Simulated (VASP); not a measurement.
```xyz
4
Lattice="1.9072 -3.1407 0.0000 1.9072 3.1407 0.0000 0.0000 0.0000 5.7574" Properties=species:S:1:pos:R:3 pbc="T T T"
Mn     0.0000     0.0000     2.8787
Mn     0.0000     0.0000     0.0000
As     1.9072     1.0469     1.4393
As     2.0087    -1.0469     4.3180
```
Starting moments (μB, in the order of the record's atoms Mn Mn As As): 3.6 3.6 0.0 0.0.

The base run (VASP): PBE GGA, plane waves, VASP's PBE PAW potentials (set 64). Settings: 400 eV cut-off, 9×9×5 Γ-centred mesh, first-order Methfessel-Paxton smearing of 0.10 eV, potentials Mn_pv As.

One setting is varied; ΔE counts from the base run. The base run took about 90 core-seconds. Times come from single runs on busy shared machines, so they are rough: good to a factor of about 2.

Pressures at a finite cut-off, here 400 eV, hold a Pulay part, which wasn't tested here.

| setting | cost over the base run | electronic steps | ΔE (meV/atom) | pressure (GPa) |
|---|---|---|---|---|
| KPOINTS 4×4×2 Monkhorst-Pack mesh | about 1/7 | 15 | -6.0 | -7.41 |
| KPOINTS 8×8×4 Monkhorst-Pack mesh | within a factor of 2 | 15 | -2.9 | -4.01 |
| base run | reference | 15 | 0.0 | -4.69 |
| KPOINTS 10×10×6 Monkhorst-Pack mesh | within a factor of 2 | 15 | -0.2 | -4.13 |
| KPOINTS 11×11×6 Monkhorst-Pack mesh | within a factor of 2 | 15 | -0.9 | -4.65 |

Left out are runs that failed, have no time on record or changed the cell.

The compound is MnAs in the NiAs type structure. The cell was not relaxed at this level, it is distorted from the ideal structure.
